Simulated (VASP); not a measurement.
# Ni(111) over its thickness, part 7 of 8

Aim: follow surface energy, work function and relaxation of Ni(111) with the number of layers.

VASP 6.6.1, plane waves and PAW; the level of theory is named at each step.

Still holding for the runs below: The magnetic state follows from one typed start and may not be the lowest.

So far. Step 17 (The vacuum level, layers 10): The vacuum level lies 5.04 eV above the Fermi level at the upper face; both faces agree, as the slab has next to no dipole. Step 18 (Relaxing the slab, layers 11): The run ended after 14 ionic steps, 0.005 eV below its first step, once the forces on the free atoms met EDIFFG = -0.01.

## Step 19: The vacuum level, layers 11

Level of this step: PBE, spin-polarised from a ferromagnetic start; plane waves and PAW (Ni) (VASP).

File INCAR:

```
SYSTEM = Ni
PREC = Normal
ENCUT = 320
EDIFF = 1E-06
NELM = 120
ISMEAR = 1
SIGMA = 0.15
LREAL = .FALSE.
ALGO = Fast
GGA = PE
NBANDS = 80
ISPIN = 2
MAGMOM = 1 1 1 1 1 1 1 1 1 1 1
LASPH = .TRUE.
LMAXMIX = 4
LORBIT = 11
LWAVE = .FALSE.
LCHARG = .FALSE.
KPAR = 4
IDIPOL = 3
LDIPOL = .TRUE.
DIPOL = 0.5 0.5 0.5
LVHAR = .TRUE.
LVACPOTAV = .TRUE.
```

File POSCAR:

```
Ni
1.0
    2.4861695742      0.0000000000      0.0000000000
    1.2430847871      2.1530860094      0.0000000000
    0.0000000000      0.0000000000     35.2994895694
Ni
11
Direct
    0.6666666700      0.6666666700      0.2130687748
    0.0000000000      0.0000000000      0.2697722751
    0.3333333300      0.3333333300      0.3272286124
    0.6666666700      0.6666666700      0.3848399848
    0.0000000000      0.0000000000      0.4424216304
    0.3333333300      0.3333333300      0.5000000000
    0.6666666700      0.6666666700      0.5575783696
    0.0000000000      0.0000000000      0.6151600152
    0.3333333300      0.3333333300      0.6727713876
    0.6666666700      0.6666666700      0.7302277249
    0.0000000000      0.0000000000      0.7869312252
```

File KPOINTS:

```
Automatic mesh
0
Gamma
15 15 1
0 0 0
```

PAW data sets: Ni (PBE family, release 64).

Command:

```bash
$ mpirun -np 4 vasp_std
```

The log of the run:

```text
[... set-up lines as in an earlier step ...]
 entering main loop
       N       E                     dE             d eps       ncg     rms          rms(c)
DAV:   1     0.720373135024E+03    0.72037E+03   -0.36002E+04  8792   0.128E+03
DAV:   2     0.337235353335E+01   -0.71700E+03   -0.67007E+03  8640   0.308E+02
DAV:   3    -0.680831152119E+02   -0.71455E+02   -0.63400E+02  9152   0.124E+02
DAV:   4    -0.698355425949E+02   -0.17524E+01   -0.17444E+01  9512   0.230E+01
[...]
RMM:  61    -0.590070737315E+02   -0.14043E-05   -0.29859E-08  5194   0.106E-03    0.280E-03
RMM:  62    -0.590070751796E+02   -0.14480E-05   -0.22100E-08  5077   0.959E-04    0.168E-03
RMM:  63    -0.590070760385E+02   -0.85889E-06   -0.15667E-08  4697   0.850E-04
 [... a notice as in an earlier step ...]

   1 F= -.59007076E+02 E0= -.59004771E+02  d E =-.691412E-02  mag=     7.3446
```

The job ended after 6.7 min (4 MPI ranks of Intel Xeon Platinum 8488C (Sapphire Rapids), shared host; peak memory 1.5 GiB; 26 min of CPU time).

From OUTCAR (step 19):

```text
  Total       -1.2751425     -1.2751425     -0.0600256      0.0000000     -0.0000000      0.0000000
  in kB      -10.8120672    -10.8120672     -0.5089634      0.0000000     -0.0000000      0.0000000
  external PRESSURE =      -7.3776993 kB  Pullay stress =       0.0000000 kB

 POSITION                                       TOTAL-FORCE (eV/Angst)
 -----------------------------------------------------------------------------------
      2.48617      1.43539      7.52122         0.000000      0.000000      0.003995
      0.00000      0.00000      9.52282        -0.000000      0.000000      0.001948
      1.24308      0.71770     11.55100        -0.000000     -0.000000      0.000436
      2.48617      1.43539     13.58466         0.000000      0.000000      0.004753
      0.00000      0.00000     15.61726         0.000000      0.000000      0.001436
      1.24308      0.71770     17.64974         0.000000      0.000000      0.000000
      2.48617      1.43539     19.68223        -0.000000     -0.000000     -0.001436
      0.00000      0.00000     21.71483        -0.000000     -0.000000     -0.004753
      1.24308      0.71770     23.74849         0.000000      0.000000     -0.000436
      2.48617      1.43539     25.77667         0.000000     -0.000000     -0.001948
      0.00000      0.00000     27.77827        -0.000000     -0.000000     -0.003995
 -----------------------------------------------------------------------------------
    total drift:                                0.000000      0.000000     -0.000004

  FREE ENERGIE OF THE ION-ELECTRON SYSTEM (eV)
  ---------------------------------------------------
  free  energy   TOTEN  =       -59.0070760385 eV

  energy  without entropy=      -59.0001619207  energy(sigma->0) =      -59.00477133

 magnetization (x)
# of ion       s       p       d       tot
------------------------------------------
    1       -0.004  -0.022   0.739   0.713
    2       -0.006  -0.026   0.739   0.707
    3       -0.006  -0.026   0.698   0.666
    4       -0.006  -0.025   0.691   0.660
    5       -0.006  -0.024   0.693   0.663
    6       -0.006  -0.024   0.696   0.666
    7       -0.006  -0.024   0.693   0.663
    8       -0.006  -0.025   0.691   0.660
    9       -0.006  -0.026   0.698   0.666
   10       -0.006  -0.026   0.739   0.707
   11       -0.004  -0.022   0.739   0.713
--------------------------------------------------
tot         -0.063  -0.269   7.816   7.483

[... 2 parts as in an earlier step ...]

[... 1 further part left out ...]
[key lines of the parts left out:]
E-fermi :   4.1386
```

The vacuum level lies 5.05 eV above the Fermi level at the upper face; both faces agree, as the slab has next to no dipole.

The program found no field-free point at its default tolerance, and its printed vacuum level lies off the flat part of the planar average, by -0.02 eV at the upper face; the levels here are read from the flat part.

## Step 20: Relaxing the slab, layers 12

System of this step: Ni(111). The cell holds 12 atoms: 12 Ni. Its edges and angles: a = 2.486 Å, b = 2.486 Å, c = 37.329 Å, α = 90.0°, β = 90.0°, γ = 60.0°. It derives from Ni. 12 layers of fcc Ni, cut at this functional's lattice. Vacuum lies along c.

File INCAR:

```
SYSTEM = Ni
PREC = Normal
ENCUT = 320
EDIFF = 1E-06
NELM = 120
ISMEAR = 1
SIGMA = 0.15
LREAL = .FALSE.
ALGO = Fast
GGA = PE
NBANDS = 87
ISPIN = 2
MAGMOM = 1 1 1 1 1 1 1 1 1 1 1 1
LASPH = .TRUE.
LMAXMIX = 4
LORBIT = 11
LWAVE = .FALSE.
LCHARG = .FALSE.
KPAR = 4
IBRION = 2
NSW = 50
ISIF = 2
EDIFFG = -0.01
POTIM = 0.4
MAXMIX = 40
```

File POSCAR:

```
Ni
1.0
    2.4861695742      0.0000000000      0.0000000000
    1.2430847871      2.1530860094      0.0000000000
    0.0000000000      0.0000000000     37.3294385264
Ni
12
Direct
    0.3333333300      0.3333333300      0.2009138200
    0.6666666700      0.6666666700      0.2552931200
    0.0000000000      0.0000000000      0.3096724300
    0.3333333300      0.3333333300      0.3640517400
    0.6666666700      0.6666666700      0.4184310400
    0.0000000000      0.0000000000      0.4728103500
    0.3333333300      0.3333333300      0.5271896500
    0.6666666700      0.6666666700      0.5815689600
    0.0000000000      0.0000000000      0.6359482600
    0.3333333300      0.3333333300      0.6903275700
    0.6666666700      0.6666666700      0.7447068800
    0.0000000000      0.0000000000      0.7990861800
```

KPOINTS is that of step 19.

Command:

```bash
$ mpirun -np 4 vasp_std
```

The log of the run:

```text
[banner, memory and clock lines left out]
running    4 mpi-ranks, on    1 nodes
[...]
LDA part: xc-table for (Slater+PW92), standard interpolation
 POSCAR, INCAR and KPOINTS ok, starting setup
[...]
entering main loop
       N       E                     dE             d eps       ncg     rms          rms(c)
DAV:   1     0.790877997610E+03    0.79088E+03   -0.39277E+04  9660   0.130E+03
DAV:   2     0.615963639579E+01   -0.78472E+03   -0.73624E+03  9396   0.310E+02
DAV:   3    -0.742082724170E+02   -0.80368E+02   -0.70984E+02  9805   0.126E+02
DAV:   4    -0.763291536513E+02   -0.21209E+01   -0.21103E+01 10279   0.244E+01
[...]
RMM:  67    -0.644836233989E+02   -0.23299E-05   -0.41866E-08  4934   0.119E-03    0.211E-03
RMM:  68    -0.644836255517E+02   -0.21528E-05   -0.40979E-08  4833   0.116E-03    0.201E-03
RMM:  69    -0.644836262036E+02   -0.65187E-06   -0.31065E-08  4813   0.103E-03
   1 F= -.64483626E+02 E0= -.64480992E+02  d E =-.644836E+02  mag=     7.7085
[... from here on, the cycles between the ionic steps are left out ...]
   2 F= -.64486348E+02 E0= -.64483795E+02  d E =-.272215E-02  mag=     7.7068
   3 F= -.64487596E+02 E0= -.64485155E+02  d E =-.397017E-02  mag=     7.7048
   4 F= -.64487605E+02 E0= -.64485167E+02  d E =-.397834E-02  mag=     7.7046
   5 F= -.64487960E+02 E0= -.64485565E+02  d E =-.355382E-03  mag=     7.7040
   6 F= -.64488150E+02 E0= -.64485804E+02  d E =-.545134E-03  mag=     7.7033
   7 F= -.64488161E+02 E0= -.64485827E+02  d E =-.556052E-03  mag=     7.7032
   8 F= -.64488243E+02 E0= -.64485915E+02  d E =-.823342E-04  mag=     7.7023
   9 F= -.64488285E+02 E0= -.64485960E+02  d E =-.124367E-03  mag=     7.7023
  10 F= -.64488316E+02 E0= -.64485997E+02  d E =-.310874E-04  mag=     7.7023
 trial-energy change:   -0.000031  1 .order   -0.000028   -0.000041   -0.000016
 step:   3.2177(harm=  3.2177)  dis= 0.00182  next Energy=   -64.488318 (dE=-0.334E-04)
 reached required accuracy - stopping structural energy minimisation
```

The job ended after 17 min (4 MPI ranks; peak memory 1.6 GiB; 67 min of CPU time).

OUTCAR, selected parts (step 20):

```text
  Total       -1.2925099     -1.2925099     -0.3021033      0.0000000     -0.0000000      0.0000000
  in kB      -10.3633672    -10.3633672     -2.4222698      0.0000000     -0.0000000      0.0000000
  external PRESSURE =      -7.7163347 kB  Pullay stress =       0.0000000 kB

 POSITION                                       TOTAL-FORCE (eV/Angst)
 -----------------------------------------------------------------------------------
      1.24308      0.71770      7.52084        -0.000000      0.000000      0.002272
      2.48617      1.43539      9.52264         0.000000     -0.000000      0.001275
      2.48617      0.00000     11.55122        -0.000000     -0.000000      0.000320
      1.24308      0.71770     13.58542        -0.000000      0.000000      0.002775
      2.48617      1.43539     15.61721        -0.000000     -0.000000     -0.002982
      0.00000      0.00000     17.64944        -0.000000      0.000000     -0.004759
      1.24308      0.71770     19.68000         0.000000      0.000000      0.004759
      2.48617      1.43539     21.71223         0.000000      0.000000      0.002982
      1.24308      2.15309     23.74402         0.000000      0.000000     -0.002775
      1.24308      0.71770     25.77822         0.000000      0.000000     -0.000320
      2.48617      1.43539     27.80680        -0.000000      0.000000     -0.001275
      0.00000      0.00000     29.80860         0.000000     -0.000000     -0.002272
 -----------------------------------------------------------------------------------
    total drift:                                0.000000      0.000000      0.000004

  FREE ENERGIE OF THE ION-ELECTRON SYSTEM (eV)
  ---------------------------------------------------
  free  energy   TOTEN  =       -64.4883160534 eV

  energy  without entropy=      -64.4813591076  energy(sigma->0) =      -64.48599707

 magnetization (x)
# of ion       s       p       d       tot
------------------------------------------
    1       -0.006  -0.025   0.718   0.688
    2       -0.007  -0.026   0.720   0.687
    3       -0.007  -0.027   0.679   0.645
    4       -0.007  -0.025   0.669   0.637
    5       -0.007  -0.025   0.669   0.637
    6       -0.007  -0.025   0.673   0.641
    7       -0.007  -0.025   0.673   0.641
    8       -0.007  -0.025   0.669   0.637
    9       -0.007  -0.025   0.669   0.637
   10       -0.007  -0.027   0.679   0.645
   11       -0.007  -0.026   0.720   0.687
   12       -0.006  -0.025   0.718   0.688
--------------------------------------------------
tot         -0.080  -0.306   8.254   7.868

[... 1 part as in an earlier step ...]

[... 3 further parts left out ...]
[key lines of the parts left out:]
E-fermi :   4.4356
```

Spin moment in the PAW sphere by atom:

```csv
atom,spin moment in the PAW sphere (μB)
Ni1,0.688
Ni2,0.687
Ni3,0.645
Ni4,0.637
Ni5,0.637
Ni6,0.641
Ni7,0.641
Ni8,0.637
Ni9,0.637
Ni10,0.645
Ni11,0.687
Ni12,0.688
```

The run ended after 10 ionic steps, 0.005 eV below its first step, once the forces on the free atoms met EDIFFG = -0.01.

## Step 21: The vacuum level, layers 12

INCAR: that of step 20 with these lines changed.

```diff
@@ -19,7 +19,6 @@
 KPAR = 4
-IBRION = 2
-NSW = 50
-ISIF = 2
-EDIFFG = -0.01
-POTIM = 0.4
-MAXMIX = 40
+IDIPOL = 3
+LDIPOL = .TRUE.
+DIPOL = 0.5 0.5 0.5
+LVHAR = .TRUE.
+LVACPOTAV = .TRUE.
```

File POSCAR:

```
Ni
1.0
    2.4861695742      0.0000000000      0.0000000000
    1.2430847871      2.1530860094      0.0000000000
    0.0000000000      0.0000000000     37.3294385264
Ni
12
Direct
    0.3333333300      0.3333333300      0.2014719575
    0.6666666700      0.6666666700      0.2550973414
    0.0000000000      0.0000000000      0.3094398494
    0.3333333300      0.3333333300      0.3639330880
    0.6666666700      0.6666666700      0.4183617407
    0.0000000000      0.0000000000      0.4728020669
    0.3333333300      0.3333333300      0.5271979331
    0.6666666700      0.6666666700      0.5816382593
    0.0000000000      0.0000000000      0.6360669120
    0.3333333300      0.3333333300      0.6905601506
    0.6666666700      0.6666666700      0.7449026586
    0.0000000000      0.0000000000      0.7985280425
```

KPOINTS is that of step 20.

Command:

```bash
$ mpirun -np 4 vasp_std
```

The log of the run:

```text
[... set-up lines as in an earlier step ...]
 entering main loop
       N       E                     dE             d eps       ncg     rms          rms(c)
DAV:   1     0.791379612280E+03    0.79138E+03   -0.39289E+04  9660   0.130E+03
DAV:   2     0.630926413451E+01   -0.78507E+03   -0.73655E+03  9403   0.310E+02
DAV:   3    -0.742019941464E+02   -0.80511E+02   -0.71156E+02  9816   0.126E+02
DAV:   4    -0.763256063724E+02   -0.21236E+01   -0.21131E+01 10271   0.244E+01
[...]
RMM:  68    -0.644883118139E+02   -0.95067E-05   -0.43787E-07  7141   0.311E-03    0.716E-03
RMM:  69    -0.644883130258E+02   -0.12119E-05   -0.11812E-07  6469   0.164E-03    0.410E-03
RMM:  70    -0.644883137041E+02   -0.67837E-06   -0.62191E-08  6112   0.118E-03
 [... a notice as in an earlier step ...]

   1 F= -.64488314E+02 E0= -.64485995E+02  d E =-.695640E-02  mag=     7.7022
```

The job ended after 11 min (4 MPI ranks; peak memory 1.6 GiB).

From OUTCAR (step 21):

```text
  Total       -1.3019772     -1.3019772     -0.3128798      0.0000000     -0.0000000      0.0000000
  in kB      -10.4392762    -10.4392762     -2.5086759      0.0000000     -0.0000000      0.0000000
  external PRESSURE =      -7.7957427 kB  Pullay stress =       0.0000000 kB

 POSITION                                       TOTAL-FORCE (eV/Angst)
 -----------------------------------------------------------------------------------
      1.24308      0.71770      7.52084         0.000000      0.000000      0.002081
      2.48617      1.43539      9.52264        -0.000000     -0.000000      0.001312
      0.00000      0.00000     11.55122         0.000000      0.000000      0.000251
      1.24308      0.71770     13.58542         0.000000     -0.000000      0.002730
      2.48617      1.43539     15.61721        -0.000000      0.000000     -0.003214
      0.00000      0.00000     17.64944        -0.000000     -0.000000     -0.004910
      1.24308      0.71770     19.68000         0.000000      0.000000      0.004910
      2.48617      1.43539     21.71223         0.000000      0.000000      0.003214
      0.00000      0.00000     23.74402         0.000000      0.000000     -0.002730
      1.24308      0.71770     25.77822        -0.000000     -0.000000     -0.000251
      2.48617      1.43539     27.80680        -0.000000      0.000000     -0.001312
      0.00000      0.00000     29.80860        -0.000000     -0.000000     -0.002081
 -----------------------------------------------------------------------------------
    total drift:                                0.000000      0.000000      0.000004

  FREE ENERGIE OF THE ION-ELECTRON SYSTEM (eV)
  ---------------------------------------------------
  free  energy   TOTEN  =       -64.4883137041 eV

  energy  without entropy=      -64.4813573084  energy(sigma->0) =      -64.48599491

 magnetization (x)
# of ion       s       p       d       tot
------------------------------------------
    1       -0.006  -0.025   0.718   0.687
    2       -0.007  -0.026   0.720   0.687
    3       -0.007  -0.027   0.679   0.645
    4       -0.007  -0.025   0.669   0.637
    5       -0.007  -0.025   0.669   0.637
    6       -0.007  -0.025   0.673   0.641
    7       -0.007  -0.025   0.673   0.641
    8       -0.007  -0.025   0.669   0.637
    9       -0.007  -0.025   0.669   0.637
   10       -0.007  -0.027   0.679   0.645
   11       -0.007  -0.026   0.720   0.687
   12       -0.006  -0.025   0.718   0.687
--------------------------------------------------
tot         -0.080  -0.306   8.254   7.868

[... 2 parts as in an earlier step ...]

[... 1 further part left out ...]
[key lines of the parts left out:]
E-fermi :   4.4361
```

The vacuum level lies 5.02 eV above the Fermi level at the upper face; both faces agree, as the slab has next to no dipole.

The program found no field-free point at its default tolerance, and its printed vacuum level lies off the flat part of the planar average, by -0.02 eV at the upper face; the levels here are read from the flat part.

(Continued in part 8 of 8.)

[Lines on the potential files, build, host, timing and source positions are cut from VASP's logs without a mark.]

[Logs are printed without paths, hosts, clocks, repeated set-up lines and the standing remarks that a program may print on its own settings, such as how far it seeks lower states.]

[Hosts, paths, dates, database ids (printed as entryN), source tags and the programs' standing remarks are cut or masked in the printed files.]

[Runs that stopped without an error message from VASP are left out.]

[In band tables of VASP the shares of atoms and orbitals are scaled to a sum of 1 inside the atoms' spheres.]
